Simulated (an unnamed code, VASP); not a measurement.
**Hf2CO2 in two plane-wave programs**

Wanted: the spread between two codes on one cell, functional and k mesh. Of the first pair: The structure shown is the start of the unnamed-code relaxation below; VASP solves that cell, so the two are compared at the walk's first step.

Main program and level: unnamed code; plane waves, with VASP 6.6.1 beside it; LDA.

**1. The structure**

The cell holds 5 atoms: 1 C, 2 Hf and 2 O. Its edges and angles: a = 3.270 Å, b = 3.270 Å, c = 36.200 Å, α = 90.0°, β = 90.0°, γ = 120.0°. Vacuum lies along c.

**2. The unnamed code: relaxation, LDA**

The unnamed code runs on its PAW soft_1 files.

The two programs are compared at the cell with which this relaxation starts, whose forces are those of its first step.

input.yaml

```yaml
crystal:
  lattice:
    - [3.27, 0.0, 0.0]
    - [-1.635, 2.8319030704, 0.0]
    - [0.0, 0.0, 36.2]
  atoms:
    - { symbol: C, position: [0.0, 0.0, 0.5] }
    - { symbol: Hf, position: [0.3333333333, 0.6666666667, 0.5359116022] }
    - { symbol: Hf, position: [0.6666666667, 0.3333333333, 0.4640883978] }
    - { symbol: O, position: [0.6666666667, 0.3333333333, 0.5621546961] }
    - { symbol: O, position: [0.3333333333, 0.6666666667, 0.4378453039] }
  periodic: [true, true, false]
kpoints:
  mp_grid: { grid: [9, 9, 1] }
hamiltonian:
  xc: lda
  pseudopotentials: { kind: paw, paw: { folder: soft_1 }, xc_functional: pbe }
scf:
  occupations: { method: fermi_dirac, width: 0.02 }
relax:
  f_tol: 0.01
  max_steps: 100
  cell: {}
```

Run with:

```sh
$ dft run input.yaml --threads 4 --pin off --max-ram 17510MiB --backend cpu --events-out ev --progress --plain --runs-dir out
```

Numbers of over 12 decimals in the logs are rounded to 6 here.

Log:

```text
Engine: dft, aarch64-unknown-linux-gnu
Pseudopotentials: kind: paw
Pseudopotential: C, paw, valence charge 4, recommended cutoff 420 eV (normal), soft_1/C.paw
Pseudopotential: Hf, paw, valence charge 26, recommended cutoff 420 eV (normal), soft_1/Hf.paw
Pseudopotential: O, paw, valence charge 6, recommended cutoff 420 eV (normal), soft_1/O.paw
Functional definition: SPW92
  exchange = slater_x
  correlation = pw_c
Crystal: 5 atoms, lattice volume = 335.224 Å³
Basis set: ecut = 420 eV, 6709 PW (Γ)
Bands: 41, of which v1, the nominal top of the filled ones, is band 34 counted from 1 (33 counted from 0)
Symmetry: 12 space group operations
Space group: P-3m1 (ITA 164), of the structure as read, at distance tolerance 6.9e-5 Å
k-points: 12 of 81
Non-local potential: C, projectors of the file, l = 0: 2, l = 1: 2, l = 2: 1
Non-local potential: Hf, projectors of the file, l = 0: 3, l = 1: 2, l = 2: 2, l = 3: 3
Non-local potential: O, projectors of the file, l = 0: 2, l = 1: 2, l = 2: 1
PAW form: soft (Blöchl's): semilocal exchange-correlation on the pseudo side does not see the compensation charge
PAW frozen core: C, regenerated for the run's functional, and the local potential with it (the file was generated under x = pbe(κ = 0.804, μ = 0.219515), c = pbe(β = 0.066725))
PAW frozen core: Hf, regenerated for the run's functional, and the local potential with it (the file was generated under x = pbe(κ = 0.804, μ = 0.219515), c = pbe(β = 0.066725))
PAW frozen core: O, regenerated for the run's functional, and the local potential with it (the file was generated under x = pbe(κ = 0.804, μ = 0.219515), c = pbe(β = 0.066725))
PAW one-centre angular grid: C, 110 points (default); XC on 64 Gauss nodes
PAW one-centre angular grid: Hf, 590 points (default); XC on 64 Gauss nodes
PAW one-centre angular grid: O, 110 points (default); XC on 64 Gauss nodes
Initial density: superposition of atomic densities (neutral atoms: chi_scale 0, normalization atom)
Initial wavefunctions: pseudopotential atomic-orbital guess
Functional: x = slater, c = lda
SCF iter   1: F=—  HF=-32320.825851 eV  |F-HF|=—  |Δ(HF+E_count)|=         —  Δρ=7.11e-2  dr2=2.16e1  ethr=3.10e-3  ⟨swp⟩=12.6  Hψ=3080  notcnv=0
preconditioner: auto → Resta (q_TF=auto, 2.091 Å⁻¹)  ε∞=1.9  [insulator: Δε(μ)=3.249 eV  Ē_g=17.269 eV  σ=0.020 eV  W_gap=1.00  n_scr=24 (ndim 8)  ℏωp=16.2 eV  f_vac=0.787  D(μ)=0.00/eV (n_scr^D=0)  ε∞_Penn≈1.9  vacuum switching on, ρ_ref=2.2e-2 e/Å³]
SCF iter   2: F=—  HF=-32315.800736 eV  |F-HF|=—  |Δ(HF+E_count)|=    5.03e0  Δρ=4.00e-2  dr2=3.75e0  ethr=3.10e-3  ⟨swp⟩=5.2  Hψ=1657  notcnv=0  defer=13
SCF iter   3: F=—  HF=-32314.971087 eV  |F-HF|=—  |Δ(HF+E_count)|=   8.30e-1  Δρ=1.13e-2  dr2=4.28e-1  ethr=3.10e-3  ⟨swp⟩=3.6  Hψ=1152  notcnv=0  defer=13
SCF iter   4: F=—  HF=-32314.882767 eV  |F-HF|=—  |Δ(HF+E_count)|=   8.83e-2  Δρ=6.99e-3  dr2=1.25e-1  ethr=6.30e-4  ⟨swp⟩=3.7  Hψ=1145  notcnv=0  defer=13
SCF iter   5: F=—  HF=-32314.865462 eV  |F-HF|=—  |Δ(HF+E_count)|=   1.73e-2  Δρ=1.71e-3  dr2=7.30e-3  ethr=1.83e-4  ⟨swp⟩=3.5  Hψ=1017  notcnv=0  defer=13
SCF iter   6: F=—  HF=-32314.861932 eV  |F-HF|=—  |Δ(HF+E_count)|=   3.53e-3  Δρ=7.50e-4  dr2=1.27e-3  ethr=1.07e-5  ⟨swp⟩=4.1  Hψ=1422  notcnv=0  defer=13
SCF iter   7: F=—  HF=-32314.861822 eV  |F-HF|=—  |Δ(HF+E_count)|=   1.11e-4  Δρ=3.52e-4  dr2=5.36e-4  ethr=1.87e-6  ⟨swp⟩=3.0  Hψ=1207  notcnv=0  defer=13
SCF iter   8: F=—  HF=-32314.861704 eV  |F-HF|=—  |Δ(HF+E_count)|=   1.18e-4  Δρ=1.19e-4  dr2=5.95e-5  ethr=7.89e-7  ⟨swp⟩=3.2  Hψ=1023  notcnv=0  defer=13
SCF iter   9: F=—  HF=-32314.861758 eV  |F-HF|=—  |Δ(HF+E_count)|=   5.42e-5  Δρ=1.77e-5  dr2=1.16e-6  ethr=8.75e-8  ⟨swp⟩=3.5  Hψ=1126  notcnv=0  defer=13
SCF iter  10: F=-32314.861758 eV  HF=-32314.861758 eV  |F-HF|=2.75e-8  |Δ(HF+E_count)|=   1.04e-7  Δρ=2.92e-6  dr2=3.55e-8  ethr=1.47e-10  ⟨swp⟩=13.2  Hψ=5167  notcnv=0
SCF 1 converged in 10 iterations: F = -32314.861758 eV  dr2 = 3.55e-8
  greatest PAW one-centre occupation: 0.998 electrons in one spin orbital (limit 2), on the Hf atom at site 2 (counted from 0), in its partial waves of l = 3
relax step   1: F+E_penalty+E_count = -32314.86175814 eV  Δ(F+E_penalty+E_count) = +0.000e0 eV  max|allowed force component| = 1.934e0 eV/Å  Δτ_max = 0.0000 Å  P = -6.732 N/m  Ω = 335.224 Å³  fix = [c, alpha, beta]  reactions: c -0.000 N/m  (10 SCF iters, dr2 threshold 1.00e-7 eV, accepted)
[...]
relax step   6: F+E_penalty+E_count = -32315.02533485 eV  Δ(F+E_penalty+E_count) = +1.080e-4 eV  max|allowed force component| = 1.615e-3 eV/Å  Δτ_max = 0.0023 Å  P = -0.003 N/m  Ω = 325.176 Å³  energy of the carried Pulay correction = +5.873e-3 eV  fix = [c, alpha, beta]  reactions: c -0.000 N/m  (6 SCF iters, dr2 threshold 1.70e-8 eV, accepted)
[...]
relax step   7: F+E_penalty+E_count = -32315.02066329 eV  Δ(F+E_penalty+E_count) = +4.672e-3 eV  max|allowed force component| = 1.563e-3 eV/Å  Δτ_max = 0.0000 Å  P = -0.121 N/m  Ω = 325.176 Å³  fix = [c, alpha, beta]  reactions: c -0.000 N/m  stress off target by 1.21e-1 N/m on what of the cell is left free  SCF on the basis re-selected at this cell (its energy is not comparable with the rows above)  (7 SCF iters)
[...]
relax step   8: F+E_penalty+E_count = -32315.02080321 eV  Δ(F+E_penalty+E_count) = -1.399e-4 eV  max|allowed force component| = 3.144e-4 eV/Å  Δτ_max = 0.0008 Å  P = -0.004 N/m  Ω = 324.970 Å³  energy of the carried Pulay correction = +1.170e-4 eV  fix = [c, alpha, beta]  reactions: c -0.000 N/m  (5 SCF iters, dr2 threshold 1.74e-8 eV, accepted)
[...]
relax step   9: F+E_penalty+E_count = -32315.02067609 eV  Δ(F+E_penalty+E_count) = +1.271e-4 eV  max|allowed force component| = 3.160e-4 eV/Å  Δτ_max = 0.0000 Å  P = -0.005 N/m  Ω = 324.970 Å³  fix = [c, alpha, beta]  reactions: c -0.000 N/m  stress off target by 5.38e-3 N/m on what of the cell is left free  SCF on the basis re-selected at this cell (its energy is not comparable with the rows above)  (5 SCF iters)
basis re-selected at this cell: Δ(F+E_penalty+E_count) = +1.271e-4 eV, ΔP = -0.001 N/m vs the last step (what re-selecting the basis moved, of the pressure what is left beyond the Pulay correction that the steps carried, after the strain that the cell walked since its last selection, with what the two solves' SCF thresholds leave and, on support functions, any second-order correction that the steps lacked; it is no m [...]
SCF converged after 5 iterations
Free energy (F): -32315.020676 eV
Harris-Foulkes:  -32315.020676 eV  (|F-HF|=3.20e-10)
Internal energy: -32315.020676 eV  (E = F + TS)
E sigma→0 (E₀):  -32315.020676 eV
Fermi energy:    -5.092842 eV
--- Per-component energies (eV) ---
  E_band       = -1472.402773
  E_kinetic    = 1239.252092
  E_local      = -350264.629561  (includes V_loc(G=0)·N_el)
  E_nonlocal   = 286.949676
  E_hartree    = 174128.950100
  E_xc         = -717.333219
  E_vxc        = -750.204332  (∫ρ·V_xc dr)
  E_paw        = -15310.603216  (= ΣΔE_a)
  E_vpaw       = -241.672857  (= ΣTr[D̂ρ^β])
  E_aug_tail   = 0.001647  (compensation charges beyond the density's cutoff)
  E_ewald      = 158317.220952
  E_core_change = 5.170851  (= ΣΔE_core)
  E_smearing   = -0.000000  (= −TS)
  E_closure    = -0.000000  (closes the sum)
  Σ components = -32315.020676   (vs F -32315.020676, Δ=0.00e0)
--- Forces (eV/Å), atoms counted from 1 ---
  atom   1  C      0.00000000     0.00000000     0.00000000
  atom   2  Hf     0.00000000    -0.00000000     0.00031600
  atom   3  Hf     0.00000000     0.00000000    -0.00031600
  atom   4  O      0.00000000    -0.00000000    -0.00021481
  atom   5  O     -0.00000000     0.00000000     0.00021481
  max |Σ_I F_I| component: 1.11e-16 eV/Å
--- 2D stress c σ (N/m, compression-positive) ---
       -0.005380      -0.000000      -0.000000
        0.000000      -0.005380       0.000000
       -0.000000       0.000000      -0.000000
  P = ½ c Tr σ = -0.0054 N/m
--- Relaxed structure (7 steps of the walk, 6 accepted, 2 SCFs on fresh bases) ---
  F+E_penalty+E_count = -32315.02067609 eV   max|allowed force component| = 3.160e-4 eV/Å   (the final SCF, on the basis selected at the relaxed cell)
  cell:  # Å, volume = 324.9695 Å³
    - [3.219599, 0.0, 0]
    - [-1.609799, 2.788254, 0]
    - [0, 0, 36.2]
  atoms:
    - { symbol: C, position: [0, 0, 0.500000] }
    - { symbol: Hf, position: [0.333333, 0.666667, 0.537547] }
    - { symbol: Hf, position: [0.666667, 0.333333, 0.462453] }
    - { symbol: O, position: [0.666667, 0.333333, 0.562799] }
    - { symbol: O, position: [0.333333, 0.666667, 0.437201] }
```

Wall time 21 s (4 threads of Arm Neoverse V2, shared host); peak memory 0.69 GiB.

**3. VASP: single point, LDA, start cell, pair 1**

The same cell, functional (in two slightly different forms), mesh and smearing now go to VASP, with its own data sets.

Lines of VASP's logs that name or quote its potential files are left out.

INCAR

```
SYSTEM = Hf2CO2
PREC = Accurate
ENCUT = 520
EDIFF = 1E-06
NELM = 120
ISMEAR = -1
SIGMA = 0.02
LREAL = .FALSE.
ALGO = Normal
GGA = CA
NBANDS = 24
LASPH = .TRUE.
LORBIT = 11
LWAVE = .FALSE.
LCHARG = .FALSE.
ISIF = 2
LDIPOL = .TRUE.
IDIPOL = 3
DIPOL = 0.5 0.5 0.5
LVHAR = .TRUE.
GGA_COMPAT = .FALSE.
EFERMI = MIDGAP
NELMDL = -8
KPAR = 2
```

POSCAR

```
Hf2CO2
1.0
    3.2700000000      0.0000000000      0.0000000000
   -1.6350000000      2.8319030000      0.0000000000
    0.0000000000      0.0000000000     36.2000000000
C Hf O
1 2 2
Direct
    0.0000000000      0.0000000000      0.5000000000
    0.3333332745      0.6666665490      0.5359116022
    0.6666667255      0.3333334510      0.4640883978
    0.6666667255      0.3333334510      0.5621546961
    0.3333332745      0.6666665490      0.4378453039
```

KPOINTS

```
Automatic mesh
0
Gamma
9 9 1
0 0 0
```

PAW data sets: C, Hf_pv and O (LDA family, release 64).

Run with:

```sh
$ mpirun -np 2 vasp_std
```

Log:

```text
[banner, memory and clock lines left out]
running    2 mpi-ranks, on    1 nodes
 distrk:  each k-point on    1 cores,    2 groups
 distr:  one band on    1 cores,    1 groups

 POSCAR found type information on POSCAR C HfO
 POSCAR found :  3 types and       5 ions
 LDA part: xc-table for (Slater(with rela. corr.)+CA(PZ))
 , standard interpolation
 POSCAR, INCAR and KPOINTS ok, starting setup
 FFT: planning ... GRIDC
 FFT: planning ... GRID_SOFT
 FFT: planning ... GRID
 WAVECAR not read
 entering main loop
       N       E                     dE             d eps       ncg     rms          rms(c)
DAV:   1     0.254133983209E+03    0.25413E+03   -0.17087E+04   736   0.114E+03
DAV:   2    -0.261020267959E+02   -0.28024E+03   -0.27317E+03   832   0.263E+02
DAV:   3    -0.627768565402E+02   -0.36675E+02   -0.36415E+02   720   0.928E+01
DAV:   4    -0.636889807998E+02   -0.91212E+00   -0.90832E+00   760   0.164E+01
DAV:   5    -0.637095541473E+02   -0.20573E-01   -0.20561E-01   752   0.226E+00
DAV:   6    -0.637103947400E+02   -0.84059E-03   -0.84034E-03   768   0.464E-01
DAV:   7    -0.637104349462E+02   -0.40206E-04   -0.40203E-04   760   0.917E-02
DAV:   8    -0.637104371931E+02   -0.22469E-05   -0.22469E-05   720   0.219E-02    0.839E+01
DAV:   9    -0.551513384575E+02    0.85591E+01   -0.49994E+01   688   0.350E+01    0.664E+01
DAV:  10    -0.555171551308E+02   -0.36582E+00   -0.11503E+01   696   0.224E+01    0.896E+00
DAV:  11    -0.546851307587E+02    0.83202E+00   -0.52923E+00   688   0.139E+01    0.283E+00
DAV:  12    -0.546768756316E+02    0.82551E-02   -0.30433E-01   704   0.357E+00    0.289E+00
DAV:  13    -0.546830287853E+02   -0.61532E-02   -0.14949E-01   728   0.234E+00    0.352E+00
DAV:  14    -0.546734516874E+02    0.95771E-02   -0.43101E-02   720   0.128E+00    0.842E-01
[...]
DAV:  21    -0.546758109162E+02   -0.14720E-03   -0.61895E-06   584   0.106E-02    0.167E-02
DAV:  22    -0.546758838514E+02   -0.72935E-04   -0.20459E-06   544   0.558E-03    0.774E-03
DAV:  23    -0.546759381224E+02   -0.54271E-04   -0.25455E-06   568   0.599E-03    0.525E-03
DAV:  24    -0.546759546077E+02   -0.16485E-04   -0.48710E-07   544   0.249E-03    0.263E-03
DAV:  25    -0.546759609055E+02   -0.62978E-05   -0.14454E-07   528   0.131E-03    0.206E-03
DAV:  26    -0.546759641416E+02   -0.32361E-05   -0.97457E-08   472   0.115E-03    0.348E-04
DAV:  27    -0.546759655976E+02   -0.14560E-05   -0.33655E-08   464   0.641E-04    0.198E-04
DAV:  28    -0.546759660678E+02   -0.47020E-06   -0.16895E-08   448   0.365E-04
   1 F= -.54675966E+02 E0= -.54675966E+02  d E =-.512294E-13
```

Parts of OUTCAR (step 3):

```text
ion  position               nearest neighbor table
   1  0.000  0.000  0.500-   2 2.29   3 2.29   3 2.29   2 2.29   2 2.29   3 2.29
   2  0.333  0.667  0.536-   4 2.11   4 2.11   4 2.11   1 2.29   1 2.29   1 2.29   3 3.21   3 3.21
                             3 3.21
   3  0.667  0.333  0.464-   5 2.11   5 2.11   5 2.11   1 2.29   1 2.29   1 2.29   2 3.21   2 3.21
                             2 3.21
   4  0.667  0.333  0.562-   2 2.11   2 2.11   2 2.11
   5  0.333  0.667  0.438-   3 2.11   3 2.11   3 2.11

  LATTYP: Found a hexagonal cell.
 ALAT       =     3.2700000000
 C/A-ratio  =    11.0703363914

 Subroutine GETGRP returns: Found 12 space group operations
 (whereof 12 operations were pure point group operations)

The static configuration has the point symmetry D_3d.

 Found     12 irreducible k-points:

   k-points           NKPTS =     12   k-points in BZ     NKDIM =     12   number of bands    NBANDS=     24

   dimension x,y,z NGX =    24 NGY =   24 NGZ =  270
   dimension x,y,z NGXF=    48 NGYF=   48 NGZF=  540

   ENCUT  =  520.0 eV  38.22 Ry    6.18 a.u.   6.08  6.08 67.31*2*pi/ulx,y,z

   NELECT =      36.0000    total number of electrons

 k-points in reciprocal lattice and weights: Automatic mesh
   0.00000000  0.00000000  0.00000000       0.012
   0.11111111 -0.00000000  0.00000000       0.074
   0.22222222  0.00000000  0.00000000       0.074
   0.33333333 -0.00000000  0.00000000       0.074
   0.44444444  0.00000000  0.00000000       0.074
   0.11111111  0.11111111  0.00000000       0.074
   0.22222222  0.11111111  0.00000000       0.148
   0.33333333  0.11111111  0.00000000       0.148
   0.44444444  0.11111111  0.00000000       0.074
   0.22222222  0.22222222  0.00000000       0.074
   0.33333333  0.22222222  0.00000000       0.148
   0.33333333  0.33333333  0.00000000       0.025

 dipolmoment           0.000000      0.000000      0.000000 electrons x Angstroem

 average (electrostatic) potential at core
       1 -61.2645       2 -46.2443       3 -46.2443       4 -80.2095       5 -80.2095

 E-fermi :  -3.8111

 k-point     1 :       0.0000    0.0000    0.0000
  band No.  band energies     occupation
    ...
     14      -8.4539      2.00000
     15      -8.0048      2.00000
     16      -5.3788      2.00000
     17      -4.3801      2.00000
     18      -4.3801      2.00000
     19      -2.1318      0.00000
     20      -2.1318      0.00000
     21      -1.4918      0.00000
     22       0.0352      0.00000
     23       0.0359      0.00000
    ...

 k-point     2 :       0.1111   -0.0000    0.0000
  band No.  band energies     occupation
    ...
     14      -8.3772      2.00000
     15      -7.7881      2.00000
     16      -5.3472      2.00000
     17      -5.0830      2.00000
     18      -4.7936      2.00000
     19      -2.2071      0.00000
     20      -1.6000      0.00000
     21      -1.2753      0.00000
     22       0.0773      0.00000
     23       0.1635      0.00000
    ...

 k-point     3 :       0.2222    0.0000    0.0000
  band No.  band energies     occupation
    ...
     14      -8.2128      2.00000
     15      -7.6709      2.00000
     16      -6.4910      2.00000
     17      -5.3441      2.00000
     18      -5.0733      2.00000
     19      -2.6752      0.00000
     20      -0.7695      0.00000
     21      -0.6329      0.00000
     22       0.3063      0.00000
     23       0.4180      0.00000
    ...

  Total       -4.3850204     -4.3850202      1.0586607     -0.0000000      0.0000000      0.0000000
  in kB      -20.9578874    -20.9578864      5.0597922     -0.0000000      0.0000000      0.0000000
  external PRESSURE =     -12.2853272 kB  Pullay stress =       0.0000000 kB

  energy-cutoff  :      520.00
  volume of cell :      335.22
      direct lattice vectors                 reciprocal lattice vectors
     3.270000000  0.000000000  0.000000000     0.305810398  0.176559720  0.000000000
    -1.635000000  2.831903000  0.000000000     0.000000000  0.353119439  0.000000000
     0.000000000  0.000000000 36.200000000     0.000000000  0.000000000  0.027624309

 POSITION                                       TOTAL-FORCE (eV/Angst)
 -----------------------------------------------------------------------------------
      0.00000      0.00000     18.10000        -0.000000      0.000000      0.000000
      0.00000      1.88794     19.40000        -0.000000     -0.000000      2.059233
      1.63500      0.94397     16.80000         0.000000      0.000000     -2.059233
      1.63500      0.94397     20.35000         0.000000      0.000000     -0.942694
      0.00000      1.88794     15.85000        -0.000000     -0.000000      0.942694
 -----------------------------------------------------------------------------------
    total drift:                               -0.000000      0.000000      0.000000

  FREE ENERGIE OF THE ION-ELECTRON SYSTEM (eV)
  ---------------------------------------------------
  free  energy   TOTEN  =       -54.6759660678 eV

  energy  without entropy=      -54.6759660678  energy(sigma->0) =      -54.67596607

 vacuum level on the upper side and lower side of the slab         1.979         1.979

 total charge
# of ion       s       p       d       tot
------------------------------------------
    1        0.858   1.591   0.000   2.449
    2        0.324   6.675   1.613   8.612
    3        0.324   6.675   1.613   8.612
    4        1.556   3.455   0.000   5.012
    5        1.556   3.455   0.000   5.012
--------------------------------------------------
tot          4.619  21.851   3.225  29.695

[... 3 further parts left out ...]
```

Harder data sets than Hf_pv exist (the GW ones), and pressures, volumes and forces can shift noticeably with them.

(Continued in part 2 of 2.)

[Lines on the potential files, build, host, timing and source positions are cut from VASP's logs without a mark.]

[Logs are printed without paths, hosts, clocks, repeated set-up lines and the standing remarks that a program may print on its own settings, such as how far it seeks lower states.]

[Hosts, paths, dates, database ids (printed as entryN), source tags and the programs' standing remarks are cut or masked in the printed files.]

[VASP runs that did not converge can be left out without a line of their own.]
